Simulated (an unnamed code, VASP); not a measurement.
# Os (free-standing square Os monolayer, spacing 2.74 A) in two plane-wave programs

Wanted: the spread between two codes on one cell, functional and k mesh. The cell is taken from a series of runs on this material, whose earlier steps may have relaxed, scaled, displaced or heated it; both programs get it as it stands.

Main program and level: unnamed code; plane waves, with VASP 6.6.1 beside it; PBE, DFT+U.

**1. The starting structure**

The cell holds 1 atom: 1 Os. Cell: a = 2.699 Å, b = 2.699 Å, c = 14.000 Å, α = 90.0°, β = 90.0°, γ = 90.0°. As first built, before any earlier steps moved the atoms or strained the cell (in the runner's words): model lattice. Vacuum lies along c.

**2. VASP: single point, PBE, DFT+U**

A single point takes one fixed geometry, so differences don't come from the geometry; what else differs is listed under the comparison.

Lines of VASP's logs that name or quote its potential files are left out.

File INCAR:

```
SYSTEM = Os
ALGO = Normal
EDIFF = 1E-7
ENCUT = 520
GGA = PE
ISIF = 2
ISMEAR = -1
ISPIN = 2
LASPH = .True.
LCHARG = .True.
LDAU = .True.
LDAUJ = 0
LDAUL = 2
LDAUPRINT = 1
LDAUTYPE = 2
LDAUU = 1
LELF = .True.
LMAXMIX = 4
LORBIT = 11
LREAL = .False.
LVHAR = .True.
LWAVE = .False.
MAGMOM = 1
NBANDS = 14
NELM = 150
PREC = Accurate
SIGMA = 0.05
```

File POSCAR:

```
Os
1.0
    2.6985870400      0.0000000000      0.0000000000
    0.0000000000      2.6985870400      0.0000000000
    0.0000000000      0.0000000000     14.0000000000
Os
1
Direct
    0.0000000000      0.0000000000      0.5000000000
```

File KPOINTS:

```
k-points
0
Gamma
  5 5 1
  0 0 0
```

PAW data sets: Os (PBE family, release 64).

Command:

```sh
$ mpirun -np 1 vasp_std > vasp.out
```

Numbers of over 12 decimals in the logs are rounded to 6 here.

Log:

```text
[banner, memory and clock lines left out]
POSCAR found type information on POSCAR Os
 POSCAR found :  1 types and       1 ions
 LDA part: xc-table for (Slater+PW92), standard interpolation
 POSCAR, INCAR and KPOINTS ok, starting setup
 FFT: planning ... GRIDC
 FFT: planning ... GRID_SOFT
 FFT: planning ... GRID
 WAVECAR not read
 entering main loop
N       E                     dE             d eps       ncg     rms          rms(c)
DAV:   1     0.379176044305E+02    0.37918E+02   -0.24490E+03   336   0.376E+02
DAV:   2    -0.383328134300E+01   -0.41751E+02   -0.35654E+02   392   0.114E+02
DAV:   3    -0.697105651534E+01   -0.31378E+01   -0.30338E+01   426   0.272E+01
DAV:   4    -0.699896572887E+01   -0.27909E-01   -0.27895E-01   378   0.309E+00
DAV:   5    -0.699910294238E+01   -0.13721E-03   -0.13717E-03   450   0.193E-01    0.652E+00
DAV:   6    -0.665128333363E+01    0.34782E+00   -0.14249E+00   382   0.559E+00    0.243E+00
DAV:   7    -0.655355517843E+01    0.97728E-01   -0.27467E-01   354   0.211E+00    0.108E+00
DAV:   8    -0.659211831992E+01   -0.38563E-01   -0.13218E-02   378   0.641E-01    0.546E-01
DAV:   9    -0.664985455508E+01   -0.57736E-01   -0.14264E-02   354   0.464E-01    0.233E-01
DAV:  10    -0.666833420195E+01   -0.18480E-01   -0.16011E-03   348   0.154E-01    0.105E-01
DAV:  11    -0.667031456141E+01   -0.19804E-02   -0.96362E-05   384   0.434E-02    0.882E-02
DAV:  12    -0.667241258728E+01   -0.20980E-02   -0.53002E-04   354   0.808E-02    0.605E-02
DAV:  13    -0.667467832560E+01   -0.22657E-02   -0.64933E-04   336   0.918E-02    0.356E-02
DAV:  14    -0.667600322391E+01   -0.13249E-02   -0.17547E-04   378   0.523E-02    0.163E-02
DAV:  15    -0.667634948097E+01   -0.34626E-03   -0.55024E-05   360   0.277E-02    0.626E-03
DAV:  16    -0.667635467195E+01   -0.51910E-05   -0.10866E-06   348   0.680E-03    0.384E-03
DAV:  17    -0.667635818604E+01   -0.35141E-05   -0.87472E-07   342   0.525E-03    0.118E-03
DAV:  18    -0.667636114957E+01   -0.29635E-05   -0.18728E-07   354   0.205E-03    0.554E-04
DAV:  19    -0.667636235499E+01   -0.12054E-05   -0.11664E-07   348   0.182E-03    0.293E-04
DAV:  20    -0.667636365694E+01   -0.13020E-05   -0.47302E-08   360   0.125E-03    0.157E-04
DAV:  21    -0.667636396856E+01   -0.31162E-06   -0.95658E-09   336   0.559E-04    0.846E-05
DAV:  22    -0.667636442689E+01   -0.45833E-06   -0.54712E-09   336   0.437E-04    0.655E-05
DAV:  23    -0.667636454350E+01   -0.11661E-06   -0.82299E-10   366   0.176E-04    0.463E-05
DAV:  24    -0.667636463005E+01   -0.86558E-07   -0.66634E-10   348   0.107E-04
   1 F= -.66763646E+01 E0= -.66662093E+01  d E =-.203106E-01  mag=     1.3864
```

From OUTCAR (step 2):

```text
 ion  position               nearest neighbor table
   1  0.000  0.000  0.500-

The overall configuration has the point symmetry D_4h.

----------------------------------------------------------------------------------------

  volume of cell :     101.9532

  direct lattice vectors                    reciprocal lattice vectors
     2.698587040  0.000000000  0.000000000     0.370564294  0.000000000  0.000000000
     0.000000000  2.698587040  0.000000000     0.000000000  0.370564294  0.000000000
     0.000000000  0.000000000 14.000000000     0.000000000  0.000000000  0.071428571

 Following reciprocal coordinates:
            Coordinates               Weight
  0.000000  0.000000  0.000000      1.000000
  0.200000  0.000000  0.000000      4.000000
  0.400000  0.000000  0.000000      4.000000
  0.200000  0.200000  0.000000      4.000000
  0.400000  0.200000  0.000000      8.000000
  0.400000  0.400000  0.000000      4.000000
   k-points           NKPTS =      6   k-points in BZ     NKDIM =      6   number of bands    NBANDS=     14
   number of dos      NEDOS =    301   number of ions     NIONS =      1
   total plane-waves  NPLWV =  43200
   dimension x,y,z NGX =    20 NGY =   20 NGZ =  108
   dimension x,y,z NGXF=    40 NGYF=   40 NGZF=  216
   ions per type =               1
   NGX,Y,Z   is equivalent  to a cutoff of  12.32, 12.32, 12.82 a.u.
   NGXF,Y,Z  is equivalent  to a cutoff of  24.64, 24.64, 25.65 a.u.
 SYSTEM =  Os
   PREC   = accura    normal or accurate (medium, high low for compatibility)
   ISTART =      0    job   : 0-new  1-cont  2-samecut
[...]
number of electron       7.9999999 magnetization       1.3864202

 Free energy of the ion-electron system (eV)
  ---------------------------------------------------
  PAW double counting   =       493.85482451     -442.11196489
  entropy T*S    EENTRO =        -0.02031063
  ext. energy  EPLUGINS =         0.00000000
  ---------------------------------------------------
  free energy    TOTEN  =        -6.67636463 eV

  energy without entropy =       -6.65605400  energy(sigma->0) =       -6.66620932

 E-fermi :  -3.4007

 val. band max:       -3.4374498023   @ k =   0.4000   0.0000   0.0000
 cond. band min:      -3.3979599600   @ k =   0.4000   0.0000   0.0000
 fundamental gap:      0.0394898422
 Fermi energy:        -3.4007150824

 spin component 1

 k-point     1 :       0.0000    0.0000    0.0000
  band No.  band energies     occupation
      1     -10.0559      1.00000
      2      -8.1754      1.00000
      3      -5.9751      1.00000
      4      -3.3087      0.13708
      5      -3.3087      0.13708
      6      -2.3317      0.00000
      7      -2.2832      0.00000
      8       1.6993      0.00000
      9       2.6843      0.00000
     10       3.3336      0.00000
     11       6.1023      0.00000
     12       7.1783      0.00000
     13      11.1362      0.00000
     14      12.6352      0.00000

 k-point     2 :       0.2000    0.0000    0.0000
  band No.  band energies     occupation
      1      -9.0755      1.00000
      2      -7.1017      1.00000
      3      -5.6220      1.00000
      4      -5.1367      1.00000
      5      -3.1903      0.01466
      6      -3.1836      0.01285
      7      -0.5726      0.00000
      8       2.4827      0.00000
      9       3.6211      0.00000
     10       4.0936      0.00000
     11       7.0533      0.00000
     12       7.8307      0.00000
     13       8.5251      0.00000
     14      12.0622      0.00000

 k-point     3 :       0.4000    0.0000    0.0000
  band No.  band energies     occupation
      1      -8.1067      1.00000
      2      -6.6457      1.00000
      3      -4.9312      1.00000
      4      -4.3821      1.00000
      5      -3.3980      0.48623
      6      -2.9920      0.00028
      7       1.8154      0.00000
      8       3.3797      0.00000
      9       4.8200      0.00000
     10       5.8783      0.00000
     11       6.3632      0.00000
     12       7.6340      0.00000
     13       8.8014      0.00000
     14       9.6852      0.00000

 k-point     4 :       0.2000    0.2000    0.0000
  band No.  band energies     occupation
      1      -7.7184      1.00000
      2      -6.4906      1.00000
      3      -5.3201      1.00000
      4      -5.2317      1.00000
      5      -4.3589      1.00000
      6      -4.0695      1.00000
      7       0.7950      0.00000
      8       3.2697      0.00000
      9       4.5741      0.00000
     10       4.8627      0.00000
     11       8.0487      0.00000
     12       8.5159      0.00000
     13       9.9173      0.00000
     14      10.1597      0.00000

 k-point     5 :       0.4000    0.2000    0.0000
  band No.  band energies     occupation
      1      -6.7272      1.00000
      2      -6.3777      1.00000
      3      -5.9429      1.00000
      4      -4.6302      1.00000
      5      -4.3423      1.00000
      6      -1.8724      0.00000
      7       3.1976      0.00000
      8       4.2786      0.00000
      9       5.6343      0.00000
     10       6.8727      0.00000
     11       7.1841      0.00000
     12       8.1843      0.00000
     13       9.7257      0.00000
     14      10.6193      0.00000

 k-point     6 :       0.4000    0.4000    0.0000
  band No.  band energies     occupation
      1      -8.0965      1.00000
      2      -5.9587      1.00000
      3      -5.7713      1.00000
      4      -4.2765      1.00000
      5      -2.0393      0.00000
      6       0.0817      0.00000
      7       4.8857      0.00000
      8       5.7272      0.00000
      9       7.8929      0.00000
     10       8.3924      0.00000
     11       8.5113      0.00000
     12       9.5627      0.00000
     13       9.6207      0.00000
     14      11.2030      0.00000
 Fermi energy:        -3.4007150824

 spin component 2

------------------------ aborting loop because EDIFF is reached ----------------------------------------

  FORCE on cell =-STRESS in cart. coord.  units (eV):
  Direction    XX          YY          ZZ          XY          YZ          ZX
  --------------------------------------------------------------------------------------
  augment    16.19918    16.19918    17.56191     0.00000     0.00000    -0.00000
  -------------------------------------------------------------------------------------
  Total       -6.5077848     -6.5077848     -0.0108443     -0.0000000      0.0000000      0.0000000
  in kB     -102.2687312   -102.2687312     -0.1704162     -0.0000000      0.0000000      0.0000000
  external PRESSURE =     -68.2359595 kB  Pullay stress =       0.0000000 kB

 VOLUME and BASIS-vectors are now :
 -----------------------------------------------------------------------------
  energy-cutoff  :      520.00
  volume of cell :      101.95
      direct lattice vectors                 reciprocal lattice vectors
     2.698587040  0.000000000  0.000000000     0.370564294  0.000000000  0.000000000
     0.000000000  2.698587040  0.000000000     0.000000000  0.370564294  0.000000000
     0.000000000  0.000000000 14.000000000     0.000000000  0.000000000  0.071428571

 POSITION                                       TOTAL-FORCE (eV/Angst)
 -----------------------------------------------------------------------------------
      0.00000      0.00000      7.00000         0.000000      0.000000      0.000000
 -----------------------------------------------------------------------------------
    total drift:                               -0.000000      0.000000      0.000000

  FREE ENERGIE OF THE ION-ELECTRON SYSTEM (eV)
  ---------------------------------------------------
  free  energy   TOTEN  =        -6.6763646301 eV

  energy  without entropy=       -6.6560540021  energy(sigma->0) =       -6.66620932

 total charge
# of ion       s       p       d       tot
------------------------------------------
    1        0.634   0.262   5.817   6.712

 magnetization (x)
# of ion       s       p       d       tot
------------------------------------------
    1        0.058   0.009   1.281   1.348

[... 6 further parts left out ...]
```

(Part 1 of 2 ends here.)

[Lines on the potential files, build, host, timing and source positions are cut from VASP's logs without a mark.]

[Logs are printed without paths, hosts, clocks, repeated set-up lines and the standing remarks that a program may print on its own settings, such as how far it seeks lower states.]

[Hosts, paths, dates, database ids (printed as entryN), source tags and the programs' standing remarks are cut or masked in the printed files.]

[VASP runs that did not converge can be left out without a line of their own.]
